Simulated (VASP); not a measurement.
# AsRu (rocksalt type) (Fm-3m) in VASP: notebook, part 2 of 2

VASP 6.6.1. Earlier steps stand in the parts before.

**3. Single point, PBEsol (13.82 Å³/atom)**

This run uses another cell than the first one, of 13.82 Å³/atom.

INCAR

```
PREC = Accurate
ENCUT = 520
EDIFF = 1E-7
ISMEAR = -1
SIGMA = 0.1
LREAL = False
LASPH = True
NELM = 60
ALGO = Normal
ISIF = 2
LWAVE = False
LCHARG = True
GGA = PS
LELF = True
LVHAR = True
NBANDS = 16
```

KPOINTS

```
Automatic mesh
0
Gamma
  14 14 14
```

POSCAR

```
AsRu
1.0
    0.0000000000      2.3997405379      2.3997405379
    2.3997405379      0.0000000000      2.3997405379
    2.3997405379      2.3997405379      0.0000000000
Ru As
1 1
Direct
    0.0000000000      0.0000000000      0.0000000000
    0.5000000000      0.5000000000      0.5000000000
```

Potentials or basis: VASP PAW PBE potentials, release 64 (Ru_pv, As).

On the command line:

```
$ cat potpaw_PBE.64/Ru_pv/POTCAR potpaw_PBE.64/As/POTCAR > POTCAR
$ mpirun -np 1 vasp_std > vasp.out
```

OUTCAR:

```text
PREC = Accurate
   ENCUT = 520
   EDIFF = 1E-7
   ISMEAR = -1
   LREAL = False
   LASPH = True
   NELM = 60
   ISIF = 2
   GGA = PS

 ion  position               nearest neighbor table
   1  0.000  0.000  0.000-   2 2.40   2 2.40   2 2.40   2 2.40   2 2.40   2 2.40
   2  0.500  0.500  0.500-   1 2.40   1 2.40   1 2.40   1 2.40   1 2.40   1 2.40

  LATTYP: Found a face centered cubic cell.
 ALAT       =     4.7994810758

  Lattice vectors:

 A1 = (   0.0000000000,   2.3997405379,   2.3997405379)
 A2 = (   2.3997405379,   0.0000000000,   2.3997405379)
 A3 = (   2.3997405379,   2.3997405379,   0.0000000000)

Analysis of symmetry for initial positions (statically):
=====================================================================
 Subroutine PRICEL returns:
 Original cell was already a primitive cell.

 Routine SETGRP: Setting up the symmetry group for a
 face centered cubic supercell.

 Subroutine GETGRP returns: Found 48 space group operations
 (whereof 48 operations were pure point group operations)
 out of a pool of 48 trial point group operations.

The static configuration has the point symmetry O_h .

Analysis of symmetry for dynamics (positions and initial velocities):
=====================================================================
 Subroutine PRICEL returns:
 Original cell was already a primitive cell.

 Routine SETGRP: Setting up the symmetry group for a
 face centered cubic supercell.

 Subroutine GETGRP returns: Found 48 space group operations
 (whereof 48 operations were pure point group operations)
 out of a pool of 48 trial point group operations.

The dynamic configuration has the point symmetry O_h .

 Subroutine INISYM returns: Found 48 space group operations
 (whereof 48 operations are pure point group operations),
 and found     1 'primitive' translations

----------------------------------------------------------------------------------------

                                     Primitive cell

  volume of cell :      27.6390

  direct lattice vectors                    reciprocal lattice vectors
     0.000000000  2.399740538  2.399740538    -0.208355859  0.208355859  0.208355859
     2.399740538  0.000000000  2.399740538     0.208355859 -0.208355859  0.208355859
     2.399740538  2.399740538  0.000000000     0.208355859  0.208355859 -0.208355859

  length of vectors
     3.393745615  3.393745615  3.393745615     0.360882933  0.360882933  0.360882933

  position of ions in fractional coordinates (direct lattice)
     0.000000000  0.000000000  0.000000000
     0.500000000  0.500000000  0.500000000

  ion indices of the primitive-cell ions
   primitive index   ion index
                 1           1
                 2           2

----------------------------------------------------------------------------------------

 KPOINTS: Automatic mesh

Automatic generation of k-mesh.
 Grid dimensions read from file:
 generate k-points for:   14   14   14

 Generating k-lattice:

  Cartesian coordinates                     Fractional coordinates (reciprocal lattice)
    -0.014882561  0.014882561  0.014882561     0.071428571  0.000000000  0.000000000
     0.014882561 -0.014882561  0.014882561     0.000000000  0.071428571  0.000000000
     0.014882561  0.014882561 -0.014882561     0.000000000  0.000000000  0.071428571

  Length of vectors
     0.025777352  0.025777352  0.025777352

  Shift w.r.t. Gamma in fractional coordinates (k-lattice)
     0.000000000  0.000000000  0.000000000

 Subroutine IBZKPT returns following result:
 ===========================================

 Found    104 irreducible k-points:

 Following reciprocal coordinates:
            Coordinates               Weight
  0.000000  0.000000  0.000000      1.000000
  0.071429  0.000000  0.000000      8.000000
  0.142857  0.000000  0.000000      8.000000
  0.214286  0.000000  0.000000      8.000000
  0.285714  0.000000  0.000000      8.000000
  0.357143  0.000000  0.000000      8.000000
[... 16 lines left out ...]
  0.214286  0.142857  0.000000     24.000000
  0.285714  0.142857  0.000000     24.000000
 [... further k-points ...]
   k-points           NKPTS =    104   k-points in BZ     NKDIM =    104   number of bands    NBANDS=     16
   number of dos      NEDOS =    301   number of ions     NIONS =      2
   total plane-waves  NPLWV =  21952
   dimension x,y,z NGX =    28 NGY =   28 NGZ =   28
   dimension x,y,z NGXF=    56 NGYF=   56 NGZF=   56
   ions per type =               1   1
   NGX,Y,Z   is equivalent  to a cutoff of  13.72, 13.72, 13.72 a.u.
   NGXF,Y,Z  is equivalent  to a cutoff of  27.43, 27.43, 27.43 a.u.
 SYSTEM =  unknown system
   PREC   = accura    normal or accurate (medium, high low for compatibility)
   ISTART =      0    job   : 0-new  1-cont  2-samecut
   ICHARG =      2    charge: 1-file 2-atom 10-const
   ISPIN  =      1    spin polarized calculation?
   LNONCOLLINEAR =      F non collinear calculations
   LSORBIT =      F    spin-orbit coupling
   LASPH  =      T    aspherical Exc in radial PAW
   ENCUT  =  520.0 eV  38.22 Ry    6.18 a.u.   6.31  6.31  6.31*2*pi/ulx,y,z
   NELM   =     60;   NELMIN=  2; NELMDL= -5     # of ELM steps
   EDIFF  = 0.1E-06   stopping-criterion for ELM
   LREAL  =      F    real-space projection
   EDIFFG = 0.1E-05   stopping-criterion for IOM
   NSW    =      0    number of steps for IOM
   IBRION =     -1    ionic relax: 0-MD 1-quasi-New 2-CG
   NFREE  =      0    steps in history (QN), initial steepest desc. (CG)
   ISIF   =      2    stress and relaxation
   ISYM   =      2    0-nonsym 1-usesym 2-fastsym
   POTIM  = 0.5000    time-step for ionic-motion
   TEBEG  =    0.0;   TEEND  =   0.0 temperature during run
   PSTRESS=    0.0 pullay stress
   NELECT =      19.0000    total number of electrons
   NUPDOWN=      -1.0000    fix difference up-down
   EMIN   =  10.00;   EMAX   =-10.00  energy-range for DOS
   EFERMI =   0.00;   METHOD = LEGACY
   ISMEAR =    -1;   SIGMA  =   0.10  broadening in eV -4-tet -1-fermi 0-gaus
   EFERMI_NEDOS =   21; number of points for ismear=-14 and -15
   IALGO  =     38    algorithm
   IMIX   =      4    mixing-type and parameters
     AMIX     =   0.40;   BMIX     =  1.00
     AMIX_MAG =   1.60;   BMIX_MAG =  1.00
  volume/ion in A,a.u.               =      13.82        93.26
  Fermi-wavevector in a.u.,A,eV,Ry     =   1.444836  2.730343 28.402838  2.087550
  Thomas-Fermi vector in A             =   2.563086
   LORBIT       =      0    0 simple, 1 ext, 2 COOP (PROOUT), +10 PAW based schemes
   GGA     = PS    functional components
   LHFCALC =     F    Hartree Fock is set to
   AEXX    =    0.0000 exact exchange contribution
   IVDW    =     0    specifies the selected vdW correction
   LEPSILON=     F    determine dielectric tensor
   LRPA    =     F    only Hartree local field effects (RPA)
 non-spin polarized calculation
  energy-cutoff  :      520.00
  volume of cell :       27.64
 maximum number of plane-waves:       758
 NGX is ok and might be reduce to    28
   NGX = 13   NGY = 13   NGZ = 13

 number of electron      19.0000003 magnetization

 Free energy of the ion-electron system (eV)
  ---------------------------------------------------
  ext. energy  EPLUGINS =         0.00000000
  ---------------------------------------------------
  free energy    TOTEN  =       -14.29041122 eV

  energy without entropy =      -14.21157958  energy(sigma->0) =      -14.25099540

 E-fermi :  11.4647     XC(G=0): -13.0823

 val. band max:       11.4580674738   @ k =   0.4286   0.1429   0.0000
 cond. band min:      11.4720491630   @ k =   0.4286   0.0000   0.0000
 fundamental gap:      0.0139816892
 Fermi energy:        11.4646776023

 k-point     1 :       0.0000    0.0000    0.0000
  band No.  band energies     occupation
      1     -31.1171      2.00000
      2     -31.1171      2.00000
      3     -31.1171      2.00000
      4      -3.6528      2.00000
      5       8.3478      2.00000
      6       8.3478      2.00000
[... 8 lines left out ...]
     15      23.1489      0.00000
     16      25.3774      0.00000

 k-point     2 :       0.0714    0.0000    0.0000
  band No.  band energies     occupation
      1     -31.1234      2.00000
      2     -31.1174      2.00000
      3     -31.1174      2.00000
      4      -3.5512      2.00000
      5       8.1488      2.00000
      6       8.2954      2.00000
[... 8 lines left out ...]
     15      23.1487      0.00000
     16      24.9631      0.00000
[... 387 lines left out ...]
      5       6.2438      2.00000
      6       7.5263      2.00000
[... 8 lines left out ...]
     15      22.7271      0.00000
     16      23.1584      0.00000

 k-point    24 :       0.2857    0.1429    0.0000
  band No.  band energies     occupation
      1     -31.1772      2.00000
      2     -31.1322      2.00000
      3     -31.1282      2.00000
      4      -2.3293      2.00000
      5       5.5937      2.00000
      6       6.9067      2.00000
[... 8 lines left out ...]
     15      22.9219      0.00000
     16      23.0381      0.00000

 [... further k-points ...]
[... 5 lines left out ...]
  --------------------------------------------------------------------------------------
  -------------------------------------------------------------------------------------
  Total        5.5959538      5.5959538      5.5959538     -0.0000000     -0.0000000      0.0000000
  in kB      324.3858071    324.3858071    324.3858071     -0.0000000     -0.0000000      0.0000000
  external PRESSURE =     324.3858071 kB  Pullay stress =       0.0000000 kB

 VOLUME and BASIS-vectors are now :
 -----------------------------------------------------------------------------
  energy-cutoff  :      520.00
  volume of cell :       27.64
      direct lattice vectors                 reciprocal lattice vectors
     0.000000000  2.399740538  2.399740538    -0.208355859  0.208355859  0.208355859
     2.399740538  0.000000000  2.399740538     0.208355859 -0.208355859  0.208355859
     2.399740538  2.399740538  0.000000000     0.208355859  0.208355859 -0.208355859

 POSITION                                       TOTAL-FORCE (eV/Angst)
 -----------------------------------------------------------------------------------
      0.00000      0.00000      0.00000         0.000000      0.000000     -0.000000
      2.39974      2.39974      2.39974        -0.000000      0.000000      0.000000
 -----------------------------------------------------------------------------------
    total drift:                               -0.000000      0.000000      0.000000

  FREE ENERGIE OF THE ION-ELECTRON SYSTEM (eV)
  ---------------------------------------------------
  free  energy   TOTEN  =       -14.2904112184 eV

  energy  without entropy=      -14.2115795837  energy(sigma->0) =      -14.25099540
```

stdout:

```text
POSCAR found type information on POSCAR RuAs
 POSCAR found :  2 types and       2 ions
 scaLAPACK will be used
 -----------------------------------------------------------------------------
|                                                                             |
|                                                                             |
|     You enforced a specific xc type in the INCAR file but a different       |
|     I HOPE YOU KNOW WHAT YOU ARE DOING!                                     |
|                                                                             |
 -----------------------------------------------------------------------------

 LDA part: xc-table for (Slater+PW92), standard interpolation
 POSCAR, INCAR and KPOINTS ok, starting setup
 FFT: planning ... GRIDC
 FFT: planning ... GRID_SOFT
 FFT: planning ... GRID
 WAVECAR not read
 entering main loop
```

It took 38 s on 1 thread of Intel Xeon Platinum 8488C (Sapphire Rapids), shared host; peak memory 0.19 GiB.

What came out:

- Free energy: -14.2904 eV
- Pressure: 32.4 GPa
- Band gap on the k mesh: zero (an odd number of electrons rules out a gap without spin polarisation)

Levels at points of the mesh, in eV from the Fermi level:
```csv
k point,band 7,band 8,band 9,band 10,band 11,band 12
"(0.00, 0.00, 0.00)",-3.12,-2.71,-2.71,0.80,0.80,0.80
"(0.50, 0.00, 0.00)",-5.67,-1.22,-1.22,0.09,4.26,7.03
"(0.50, 0.50, 0.00)",-2.04,-2.04,-1.85,-0.61,-0.61,1.32
```

Caveat: the pressure is far from zero, so the cell isn’t at rest at this level; the potentials were made for another functional, which shifts forces and pressure.

**4. Single point, PBEsol (13.82 Å³/atom)**

This run uses another cell than the first one, of 13.82 Å³/atom.

INCAR

```
SYSTEM = AsRu
  PREC = Accurate
  ENCUT = 520
  EDIFF = 1E-6
  ISMEAR = -1
  SIGMA = 0.1
  LREAL = .FALSE.
  LASPH = .TRUE.
  NELM = 80
  ALGO = Normal
  ISIF = 2
  LWAVE = .FALSE.
  LCHARG = .FALSE.
  GGA = PS
  NBANDS = 16
```

KPOINTS

```
regular mesh
0
G
  14 14 14
  0 0 0
```

POSCAR is that of step 3.

On the command line:

```
$ cat potpaw_PBE.64/Ru_pv/POTCAR potpaw_PBE.64/As/POTCAR > POTCAR
$ mpirun -np 1 vasp_std > vasp.out
```

Run time: 38 s. Hardware: 1 thread of Intel Xeon Platinum 8488C (Sapphire Rapids), shared host; peak memory 0.19 GiB.

It converged, with:

```yaml
Free_energy: -14.2904 eV
Pressure: 32.4 GPa
Band_gap_on_the_k_mesh: zero (an odd number of electrons rules out a gap without spin polarisation)
```

Levels at points of the mesh, in eV from the Fermi level:
| k point | band 5 | band 6 | band 7 | band 8 | band 9 | band 10 | band 11 | band 12 | band 13 | band 14 |
| --- | --- | --- | --- | --- | --- | --- | --- | --- | --- | --- |
| (0.00, 0.00, 0.00) | -3.12 | -3.12 | -3.12 | -2.71 | -2.71 | 0.80 | 0.80 | 0.80 | 8.14 | 8.88 |
| (0.50, 0.00, 0.00) | -8.45 | -5.67 | -5.67 | -1.22 | -1.22 | 0.09 | 4.26 | 7.03 | 7.03 | 7.71 |
| (0.50, 0.50, 0.00) | -6.05 | -4.84 | -2.04 | -2.04 | -1.85 | -0.61 | -0.61 | 1.32 | 4.90 | 10.40 |

Caveat: the pressure is far from zero, so the cell isn’t at rest at this level; the potentials were made for another functional, which shifts forces and pressure.

**5. Single point, PBEsol**

This run uses another cell than the first one, of 15.70 Å³/atom.

Edit INCAR of step 4 so:

```diff
@@ -8,3 +8,3 @@
   LASPH = .TRUE.
-  NELM = 80
+  NELM = 100
   ALGO = Normal
```

KPOINTS is that of step 4.

POSCAR

```
AsRu
1.0
    0.0000000000      2.5042060699      2.5042060699
    2.5042060699      0.0000000000      2.5042060699
    2.5042060699      2.5042060699      0.0000000000
Ru As
1 1
Direct
    0.0000000000      0.0000000000      0.0000000000
    0.5000000000      0.5000000000      0.5000000000
```

On the command line:

```
$ cat potpaw_PBE.64/Ru_pv/POTCAR potpaw_PBE.64/As/POTCAR > POTCAR
$ mpirun -np 1 vasp_std > vasp.out
```

Run time: 43 s. Hardware: 1 thread of Intel Xeon Platinum 8488C (Sapphire Rapids), shared host; peak memory 0.2 GiB.

The run converged. Its results:

* Free energy: -14.6345 eV
* Pressure: 0.4 GPa
* Band gap on the k mesh: zero (an odd number of electrons rules out a gap without spin polarisation)

Levels at points of the mesh, in eV from the Fermi level:
| k point | band 6 | band 7 | band 8 | band 9 | band 10 | band 11 | band 12 | band 13 |
| --- | --- | --- | --- | --- | --- | --- | --- | --- |
| (0.00, 0.00, 0.00) | -2.47 | -2.47 | -2.22 | -2.22 | 0.73 | 0.73 | 0.73 | 6.58 |
| (0.50, 0.00, 0.00) | -4.81 | -4.81 | -0.95 | -0.95 | 0.08 | 4.28 | 6.00 | 6.00 |
| (0.50, 0.50, 0.00) | -3.87 | -1.78 | -1.78 | -1.51 | -0.46 | -0.46 | 1.01 | 3.97 |

Caveat: the PAW data sets were made with another functional, which shifts forces and pressure a little.

**6. Summary**

```csv
cell,gap on the mesh (eV),pressure (GPa)
"a = 3.114 Å, angles 60.0°, 2 atoms",none,177.3
"a = 3.394 Å, angles 60.0°, 2 atoms",none,32.4
"a = 3.541 Å, angles 60.0°, 2 atoms",none,0.4
```

Alike in all rows: task single point; level PBEsol; potentials or basis VASP PAW PBE potentials, release 64 (Ru_pv, As); no spin polarisation; k mesh 14 × 14 × 14; cutoff (eV) 520; smearing fermi-dirac 0.1 eV.

Caveats: the pressure is far from zero, so the cell isn’t at rest at this level (at least some runs); the potentials were made for another functional, which shifts forces and pressure (at least some runs); the PAW data sets were made with another functional, which shifts forces and pressure a little (at least some runs).

Absolute energies hang on the potentials; compare differences alone.
